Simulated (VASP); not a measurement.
# InBi in VASP: notebook

InBi is run at these levels: r2SCAN, HSE06; tasks: single point.

Program: VASP 6.6.1. These are calculated values, not measurements. Logs are shortened: lines on timing, memory, paths and dates and some standing lists are left out, and cuts for length are marked.

## Step 1: The cell of the first run

Symmetry: I-4m2, No. 119, tetragonal system. The conventional cell has a = 4.781 Å, b = 4.781 Å, c = 6.831 Å, α = 90.00°, β = 90.00°, γ = 90.00°. Within 3.9 Å of In (site symmetry -4m2) lie 4 Bi at 2.94 Å. Within 3.9 Å of Bi (site symmetry -4m2) lie 4 In at 2.94 Å.

## Step 2: Single point, r2SCAN (uniaxial x strain +1.0%)

File POSCAR:

```
InBi
1.0
    0.0000000000      3.3807788116      3.3807788116
    3.4156008333      0.0000000000      3.3807788116
    3.4156008333      3.3807788116      0.0000000000
In Bi
1 1
Direct
    0.0000000000      0.0000000000      0.0000000000
    0.2500000000      0.2500000000      0.2500000000
```

File INCAR.step1:

```
ALGO = Normal ; EDIFF = 1E-4
ENCUT = 520 ; GGA = PE
ISMEAR = -1 ; LASPH = T
LCHARG = F ; LREAL = F
LWAVE = T ; NBANDS = 21
NELM = 100 ; PREC = Accurate
SIGMA = 0.02
```

File INCAR.step2:

```
ALGO = Normal ; EDIFF = 1E-6
ENCUT = 520 ; ISIF = 2
ISMEAR = -1 ; ISTART = 1
LASPH = T ; LCHARG = F
LMIXTAU = T ; LREAL = F
LWAVE = F ; METAGGA = R2SCAN
NBANDS = 21 ; NELM = 100
PREC = Accurate ; SIGMA = 0.02
```

File KPOINTS:

```
k-points
0
Gamma
  6 6 6
```

Potentials or basis: VASP PAW PBE potentials, release 64 (In_d, Bi_d).

Run with:

```
$ cat potpaw_PBE.64/In_d/POTCAR potpaw_PBE.64/Bi_d/POTCAR > POTCAR
$ cp INCAR.step1 INCAR
$ mpirun -np 1 vasp_std > vasp.out
$ cp INCAR.step2 INCAR
$ mpirun -np 1 vasp_std > vasp.out
```

OUTCAR:

```text
EDIFF = 1E-6
   ENCUT = 520
   ISIF = 2
   ISMEAR = -1
   ISTART = 1
   LASPH = T
   LREAL = F
   METAGGA = R2SCAN
   NELM = 100
   PREC = Accurate

 ion  position               nearest neighbor table
   1  0.000  0.000  0.000-   2 2.94   2 2.94   2 2.94   2 2.94
   2  0.250  0.250  0.250-   1 2.94   1 2.94   1 2.94   1 2.94

  LATTYP: Found a body centered tetragonal cell.
 ALAT       =     4.7811432467
 C/A-ratio  =     1.4287799620

  Lattice vectors:

 A1 = (   3.4156008333,   0.0000000000,   3.3807788116)
 A2 = (   3.4156008333,   0.0000000000,  -3.3807788116)
 A3 = (  -3.4156008333,   3.3807788116,   0.0000000000)

Analysis of symmetry for initial positions (statically):
=====================================================================
 Subroutine PRICEL returns:
 Original cell was already a primitive cell.

 Routine SETGRP: Setting up the symmetry group for a
 body centered tetragonal supercell.

 Subroutine GETGRP returns: Found  8 space group operations
 (whereof  8 operations were pure point group operations)
 out of a pool of 16 trial point group operations.

The static configuration has the point symmetry D_2d.

Analysis of symmetry for dynamics (positions and initial velocities):
=====================================================================
 Subroutine PRICEL returns:
 Original cell was already a primitive cell.

 Routine SETGRP: Setting up the symmetry group for a
 body centered tetragonal supercell.

 Subroutine GETGRP returns: Found  8 space group operations
 (whereof  8 operations were pure point group operations)
 out of a pool of 16 trial point group operations.

The dynamic configuration has the point symmetry D_2d.

 Subroutine INISYM returns: Found  8 space group operations
 (whereof  8 operations are pure point group operations),
 and found     1 'primitive' translations

----------------------------------------------------------------------------------------

                                     Primitive cell

  volume of cell :      78.0783

  direct lattice vectors                    reciprocal lattice vectors
     0.000000000  3.380778812  3.380778812    -0.146387129  0.147894916  0.147894916
     3.415600833  0.000000000  3.380778812     0.146387129 -0.147894916  0.147894916
     3.415600833  3.380778812  0.000000000     0.146387129  0.147894916 -0.147894916

  length of vectors
     4.781143247  4.805829213  4.805829213     0.255293956  0.255293956  0.255293956

  position of ions in fractional coordinates (direct lattice)
     0.000000000  0.000000000  0.000000000
     0.250000000  0.250000000  0.250000000

  ion indices of the primitive-cell ions
   primitive index   ion index
                 1           1
                 2           2

----------------------------------------------------------------------------------------

 KPOINTS: k-points

Automatic generation of k-mesh.
 Grid dimensions read from file:
 generate k-points for:    6    6    6

 Generating k-lattice:

  Cartesian coordinates                     Fractional coordinates (reciprocal lattice)
    -0.024397855  0.024649153  0.024649153     0.166666667  0.000000000  0.000000000
     0.024397855 -0.024649153  0.024649153     0.000000000  0.166666667 -0.000000000
     0.024397855  0.024649153 -0.024649153     0.000000000 -0.000000000  0.166666667

  Length of vectors
     0.042548993  0.042548993  0.042548993

  Shift w.r.t. Gamma in fractional coordinates (k-lattice)
     0.000000000  0.000000000  0.000000000

 Subroutine IBZKPT returns following result:
 ===========================================

 Found     30 irreducible k-points:

 Following reciprocal coordinates:
            Coordinates               Weight
  0.000000  0.000000  0.000000      1.000000
  0.166667  0.000000  0.000000      8.000000
  0.333333 -0.000000 -0.000000      8.000000
  0.500000  0.000000  0.000000      4.000000
  0.166667  0.166667  0.000000      4.000000
  0.333333  0.166667 -0.000000     16.000000
[... 16 lines left out ...]
 -0.333333  0.500000  0.166667      4.000000
  0.333333 -0.333333  0.166667      8.000000
 [... further k-points ...]
   k-points           NKPTS =     30   k-points in BZ     NKDIM =     30   number of bands    NBANDS=     21
   number of dos      NEDOS =    301   number of ions     NIONS =      2
   total plane-waves  NPLWV =  46656
   dimension x,y,z NGX =    36 NGY =   36 NGZ =   36
   dimension x,y,z NGXF=    72 NGYF=   72 NGZF=   72
   ions per type =               1   1
   NGX,Y,Z   is equivalent  to a cutoff of  12.52, 12.45, 12.45 a.u.
   NGXF,Y,Z  is equivalent  to a cutoff of  25.04, 24.91, 24.91 a.u.
 SYSTEM =  unknown system
   PREC   = accura    normal or accurate (medium, high low for compatibility)
   ISTART =      1    job   : 0-new  1-cont  2-samecut
   ICHARG =      0    charge: 1-file 2-atom 10-const
   ISPIN  =      1    spin polarized calculation?
   LNONCOLLINEAR =      F non collinear calculations
   LSORBIT =      F    spin-orbit coupling
   LASPH  =      T    aspherical Exc in radial PAW
   ENCUT  =  520.0 eV  38.22 Ry    6.18 a.u.   8.89  8.94  8.94*2*pi/ulx,y,z
   NELM   =    100;   NELMIN=  2; NELMDL=  0     # of ELM steps
   EDIFF  = 0.1E-05   stopping-criterion for ELM
   LREAL  =      F    real-space projection
   EDIFFG = 0.1E-04   stopping-criterion for IOM
   NSW    =      0    number of steps for IOM
   IBRION =     -1    ionic relax: 0-MD 1-quasi-New 2-CG
   NFREE  =      0    steps in history (QN), initial steepest desc. (CG)
   ISIF   =      2    stress and relaxation
   ISYM   =      2    0-nonsym 1-usesym 2-fastsym
   POTIM  = 0.5000    time-step for ionic-motion
   TEBEG  =    0.0;   TEEND  =   0.0 temperature during run
   PSTRESS=    0.0 pullay stress
   NELECT =      28.0000    total number of electrons
   NUPDOWN=      -1.0000    fix difference up-down
   EMIN   =  10.00;   EMAX   =-10.00  energy-range for DOS
   EFERMI =   0.00;   METHOD = LEGACY
   ISMEAR =    -1;   SIGMA  =   0.02  broadening in eV -4-tet -1-fermi 0-gaus
   EFERMI_NEDOS =   21; number of points for ismear=-14 and -15
   IALGO  =     38    algorithm
   IMIX   =      4    mixing-type and parameters
     AMIX     =   0.40;   BMIX     =  1.00
     AMIX_MAG =   1.60;   BMIX_MAG =  1.00
  volume/ion in A,a.u.               =      39.04       263.45
  Fermi-wavevector in a.u.,A,eV,Ry     =   1.163101  2.197942 18.406004  1.352803
  Thomas-Fermi vector in A             =   2.299654
   LORBIT       =      0    0 simple, 1 ext, 2 COOP (PROOUT), +10 PAW based schemes
   METAGGA = R2SCAN    functional components
   LHFCALC =     F    Hartree Fock is set to
   AEXX    =    0.0000 exact exchange contribution
   IVDW    =     0    specifies the selected vdW correction
   LEPSILON=     F    determine dielectric tensor
   LRPA    =     F    only Hartree local field effects (RPA)
 non-spin polarized calculation
  energy-cutoff  :      520.00
  volume of cell :       78.08
 maximum number of plane-waves:      2122
   NGX = 17   NGY = 17   NGZ = 17

 number of electron      27.9999991 magnetization

 Free energy of the ion-electron system (eV)
  ---------------------------------------------------
  ext. energy  EPLUGINS =         0.00000000
  ---------------------------------------------------
  free energy    TOTEN  =       -81.22184585 eV

  energy without entropy =      -81.22126191  energy(sigma->0) =      -81.22155388

 E-fermi :   4.2675     XC(G=0):  -9.0601

 val. band max:        4.2308776832   @ k =   0.0000   0.0000   0.0000
 cond. band min:       4.2821481052   @ k =   0.0000   0.0000   0.0000
 fundamental gap:      0.0512704220
 Fermi energy:         4.2674592124

 k-point     1 :       0.0000    0.0000    0.0000
  band No.  band energies     occupation
      1     -18.7377      2.00000
      2     -18.7375      2.00000
      3     -18.7375      2.00000
      4     -18.7063      2.00000
      5     -18.7058      2.00000
      6     -10.8893      2.00000
[... 13 lines left out ...]
     20      12.9208      0.00000
     21      12.9762      0.00000

 k-point     2 :       0.1667    0.0000    0.0000
  band No.  band energies     occupation
      1     -18.7375      2.00000
      2     -18.7370      2.00000
      3     -18.7369      2.00000
      4     -18.7059      2.00000
      5     -18.7054      2.00000
      6     -10.9047      2.00000
[... 13 lines left out ...]
     20      11.8545      0.00000
     21      11.9345      0.00000

 k-point     3 :       0.3333   -0.0000   -0.0000
  band No.  band energies     occupation
      1     -18.7375      2.00000
      2     -18.7357      2.00000
      3     -18.7357      2.00000
      4     -18.7051      2.00000
      5     -18.7043      2.00000
      6     -10.9366      2.00000
[... 13 lines left out ...]
     20      12.2422      0.00000
     21      12.2523      0.00000

 k-point     4 :       0.5000    0.0000    0.0000
  band No.  band energies     occupation
      1     -18.7374      2.00000
      2     -18.7352      2.00000
      3     -18.7351      2.00000
      4     -18.7046      2.00000
      5     -18.7038      2.00000
      6     -10.9519      2.00000
[... 13 lines left out ...]
     20      13.3849      0.00000
     21      13.4611      0.00000

 k-point     5 :       0.1667    0.1667    0.0000
  band No.  band energies     occupation
      1     -18.7385      2.00000
      2     -18.7362      2.00000
      3     -18.7362      2.00000
      4     -18.7065      2.00000
      5     -18.7045      2.00000
      6     -10.9143      2.00000
[... 13 lines left out ...]
     20      11.3657      0.00000
     21      13.2414      0.00000
[... 382 lines left out ...]
     20      12.8625      0.00000
     21      14.2735      0.00000

 k-point    22 :       0.3333    0.5000    0.1667
  band No.  band energies     occupation
      1     -18.7385      2.00000
      2     -18.7349      2.00000
      3     -18.7335      2.00000
      4     -18.7060      2.00000
      5     -18.7023      2.00000
      6     -10.9627      2.00000
[... 13 lines left out ...]
     20      12.8844      0.00000
     21      14.3073      0.00000

 k-point    23 :      -0.3333    0.5000    0.1667
  band No.  band energies     occupation
      1     -18.7392      2.00000
      2     -18.7342      2.00000
      3     -18.7322      2.00000
      4     -18.7062      2.00000
      5     -18.7014      2.00000
      6     -10.9796      2.00000
[... 13 lines left out ...]
     20      14.0337      0.00000
     21      14.6034      0.00000

 k-point    24 :       0.3333   -0.3333    0.1667
  band No.  band energies     occupation
      1     -18.7369      2.00000
      2     -18.7362      2.00000
      3     -18.7327      2.00000
      4     -18.7056      2.00000
      5     -18.7022      2.00000
      6     -10.9721      2.00000
[... 13 lines left out ...]
     20      13.8917      0.00000
     21      14.3204      0.00000

 [... further k-points ...]
[... 5 lines left out ...]
  --------------------------------------------------------------------------------------
  -------------------------------------------------------------------------------------
  Total       -0.2703298     -0.1785619     -0.1785619      0.0000000      0.0000000     -0.0000000
  in kB       -5.5472004     -3.6641116     -3.6641116      0.0000000      0.0000000     -0.0000000
  external PRESSURE =      -4.2918079 kB  Pullay stress =       0.0000000 kB

 VOLUME and BASIS-vectors are now :
 -----------------------------------------------------------------------------
  energy-cutoff  :      520.00
  volume of cell :       78.08
      direct lattice vectors                 reciprocal lattice vectors
     0.000000000  3.380778812  3.380778812    -0.146387129  0.147894916  0.147894916
     3.415600833  0.000000000  3.380778812     0.146387129 -0.147894916  0.147894916
     3.415600833  3.380778812  0.000000000     0.146387129  0.147894916 -0.147894916

 POSITION                                       TOTAL-FORCE (eV/Angst)
 -----------------------------------------------------------------------------------
      0.00000      0.00000      0.00000         0.000000     -0.000000     -0.000000
      1.70780      1.69039      1.69039         0.000000      0.000000      0.000000
 -----------------------------------------------------------------------------------
    total drift:                                0.000000     -0.000002     -0.000002

  FREE ENERGIE OF THE ION-ELECTRON SYSTEM (eV)
  ---------------------------------------------------
  free  energy   TOTEN  =       -81.2218458472 eV

  energy  without entropy=      -81.2212619112  energy(sigma->0) =      -81.22155388
```

Run time: 83 s. Hardware: 1 thread of Intel Xeon 6975P-C (Granite Rapids), shared host; peak memory 0.23 GiB.

Results:

* Free energy: -81.2218 eV
* Pressure: -0.4 GPa
* Band gap on the k mesh: zero (filled and empty bands touch)

Stress tensor (GPa, compression positive):
```
-0.55  0.00  0.00
 0.00 -0.37  0.00
 0.00  0.00 -0.37
```

Levels at points of the mesh, in eV from the Fermi level:
```
           k point  band 12  band 13  band 14  band 15  band 16  band 17
(0.00, 0.00, 0.00)    -1.67    -0.04     0.01     0.01     3.08     3.08
(0.50, 0.00, 0.00)    -5.59    -0.99    -0.93     0.04     3.97     4.01
(0.50, 0.50, 0.00)    -5.82    -2.16    -2.15     1.34     1.44     7.92
(0.00, 0.50, 0.50)    -5.86    -2.10    -2.10     1.37     1.52     7.94
```

Caveat: the cell differs from its parent crystal (uniaxial x strain +1.0%); the PAW data sets were made with another functional, which shifts forces and pressure a little; spin-orbit coupling is left out, which moves the levels of the heavy elements.

## Step 3: Single point, HSE06 (strain along [111] -3.3%)

File POSCAR:

```
InBi
1.0
   -0.0752786749      3.3055001367      3.3055001367
    3.3055001367     -0.0752786749      3.3055001367
    3.3055001367      3.3055001367     -0.0752786749
In Bi
1 1
Direct
   -0.0021779486     -0.0021779486     -0.0021779486
    0.2521779486      0.2521779486      0.2521779486
```

File INCAR.step1:

```
ALGO = Normal
EDIFF = 1E-5
ENCUT = 520
GGA = PE
ISIF = 2
ISMEAR = -1
LASPH = True
LCHARG = False
LREAL = False
LWAVE = True
NBANDS = 21
NELM = 100
PREC = Accurate
SIGMA = 0.02
```

File INCAR.step2:

```
ALGO = Normal
EDIFF = 1E-6
ENCUT = 520
GGA = PE
HFSCREEN = 0.2079
ISIF = 2
ISMEAR = -1
ISTART = 1
LASPH = True
LCHARG = False
LHFCALC = True
LREAL = False
LWAVE = False
NBANDS = 21
NELM = 100
PREC = Accurate
PRECFOCK = Normal
SIGMA = 0.02
```

File KPOINTS:

```
k-points
0
Gamma
  4 4 4
```

Potentials or basis: VASP PAW PBE potentials, release 64 (In_d, Bi_d).

Run with:

```
$ cat potpaw_PBE.64/In_d/POTCAR potpaw_PBE.64/Bi_d/POTCAR > POTCAR
$ cp INCAR.step1 INCAR
$ mpirun -np 1 vasp_std > vasp.out
$ cp INCAR.step2 INCAR
$ mpirun -np 1 vasp_std > vasp.out
```

Wall time 31 min (1 thread of Intel Xeon 6975P-C (Granite Rapids), shared host); peak memory 0.33 GiB.

The run converged. Its results:

* Free energy: -7.4514 eV
* Pressure: 1.4 GPa
* Largest force: 0.033 eV/Å
* Band gap on the k mesh: 0.13 eV, indirect (least direct gap 0.29 eV)

Forces in eV/Å, atoms in the order of the input:
```
In  -0.019 -0.019 -0.019
Bi   0.019  0.019  0.019
```

Stress tensor (GPa, compression positive):
```
1.41 0.43 0.43
0.43 1.41 0.43
0.43 0.43 1.41
```

Levels at points of the mesh, in eV from the valence-band top:
```
           k point  band 10  band 11  band 12  band 13  band 14  band 15  band 16  band 17  band 18  band 19
(0.00, 0.00, 0.00)   -16.45   -12.68    -1.27     0.00     0.00     0.29     3.44     3.44     3.68     5.83
(0.50, 0.00, 0.00)   -16.45   -11.60    -6.06    -1.01    -0.86     0.49     4.45     4.48     6.51     8.71
(0.50, 0.50, 0.00)   -16.46   -11.15    -6.29    -2.40    -2.18     1.51     1.90     8.58     8.79     9.56
(0.50, 0.50, 0.50)   -16.46   -11.50    -5.95    -1.12    -1.12     0.13     4.29     4.29     6.31     9.03
```

Caveat: the cell differs from its parent crystal (strain along [111] -3.3%); the PAW data sets were made with another functional, which shifts forces and pressure a little; spin-orbit coupling is left out, which moves the levels of the heavy elements. A k mesh can miss the band edges.

## Step 4: Single point, r2SCAN (shear xy strain +2.3%)

File POSCAR:

```
InBi
1.0
    0.0388789563      3.3807788116      3.3807788116
    3.3807788116      0.0388789563      3.3807788116
    3.4196577679      3.4196577679      0.0000000000
In Bi
1 1
Direct
    0.0020682321      0.0020682321     -0.0020682321
    0.2479317679      0.2479317679      0.2520682321
```

File INCAR.step1:

```
SYSTEM = InBi
PREC = Accurate
ENCUT = 520
ISMEAR = -1
SIGMA = 0.02
LREAL = .False.
LASPH = .True.
NELM = 100
NBANDS = 21
GGA = PE
ALGO = Normal
EDIFF = 1E-4
LWAVE = .True.
LCHARG = .False.
```

File INCAR.step2:

```
SYSTEM = InBi
PREC = Accurate
ENCUT = 520
EDIFF = 1E-7
ISMEAR = -1
SIGMA = 0.02
LREAL = .False.
LASPH = .True.
NELM = 100
ALGO = Normal
ISIF = 2
LWAVE = .False.
LCHARG = .False.
METAGGA = R2SCAN
LMIXTAU = .True.
NBANDS = 21
ISTART = 1
```

File KPOINTS:

```
Automatic mesh
0
Gamma
  6 6 6
  0 0 0
```

Run with:

```
$ cat potpaw_PBE.64/In_d/POTCAR potpaw_PBE.64/Bi_d/POTCAR > POTCAR
$ cp INCAR.step1 INCAR
$ mpirun -np 1 vasp_std > vasp.out
$ cp INCAR.step2 INCAR
$ mpirun -np 1 vasp_std > vasp.out
```

Wall time 3.7 min (1 thread of Intel Xeon 6975P-C (Granite Rapids), shared host); peak memory 0.25 GiB.

It converged, with:

| Quantity | Value |
| --- | --- |
| Free energy | -81.2210 eV |
| Pressure | -0.1 GPa |
| Largest force | 0.004 eV/Å |
| Band gap on the k mesh | zero (band 14 reaches 4.36 eV, above the bottom of band 15 at 4.33 eV) |

Forces in eV/Å, atoms in the order of the input:
```
In   0.000  0.000  0.004
Bi   0.000  0.000 -0.004
```

Stress tensor (GPa, compression positive):
```
-0.04 -0.42  0.00
-0.42 -0.04  0.00
 0.00  0.00 -0.09
```

Levels at points of the mesh, in eV from the Fermi level:
| k point | band 10 | band 11 | band 12 | band 13 | band 14 | band 15 | band 16 | band 17 | band 18 | band 19 |
| --- | --- | --- | --- | --- | --- | --- | --- | --- | --- | --- |
| (0.00, 0.00, 0.00) | -15.06 | -11.94 | -1.59 | -0.04 | 0.03 | 0.12 | 3.06 | 3.14 | 3.20 | 5.45 |
| (0.50, 0.00, 0.00) | -15.06 | -10.96 | -5.57 | -1.01 | -0.94 | 0.00 | 4.00 | 4.00 | 6.07 | 8.25 |
| (0.50, 0.50, 0.00) | -15.06 | -10.62 | -5.84 | -2.23 | -2.02 | 1.27 | 1.61 | 7.99 | 8.11 | 8.85 |
| (0.00, 0.00, 0.50) | -15.06 | -11.01 | -5.62 | -0.93 | -0.86 | 0.18 | 4.07 | 4.08 | 6.17 | 8.12 |
| (0.50, 0.00, 0.50) | -15.06 | -10.62 | -5.84 | -2.13 | -2.13 | 1.37 | 1.51 | 8.00 | 8.03 | 8.89 |

Caveat: the cell differs from its parent crystal (shear xy strain +2.3%); the PAW data sets were made with another functional, which shifts forces and pressure a little; spin-orbit coupling is left out, which moves the levels of the heavy elements.

## Step 5: The runs side by side

| level | cell | k mesh | grid for exact exchange (PRECFOCK) | screening parameter | gap on the mesh (eV) | pressure (GPa) |
| --- | --- | --- | --- | --- | --- | --- |
| r2SCAN | a = 4.781, b = 4.806, c = 4.806 Å, angles 59.7, 60.2, 60.2°, 2 atoms | 6 × 6 × 6 | - | - | none | -0.4 |
| HSE06 | a = 4.675 Å, angles 61.5°, 2 atoms | 4 × 4 × 4 | Normal | 0.2079 1/Å | 0.13 | 1.4 |
| r2SCAN | a = 4.781, b = 4.781, c = 4.836 Å, angles 59.6, 59.6, 59.2°, 2 atoms | 6 × 6 × 6 | - | - | none | -0.1 |

Alike in all rows: task single point; potentials or basis VASP PAW PBE potentials, release 64 (In_d, Bi_d); no spin polarisation; cutoff (eV) 520; smearing fermi-dirac 0.02 eV.

Caveats: the PAW data sets were made with another functional, which shifts forces and pressure a little; spin-orbit coupling is left out, which moves the levels of the heavy elements.

Absolute energies hang on the potentials; compare differences alone.
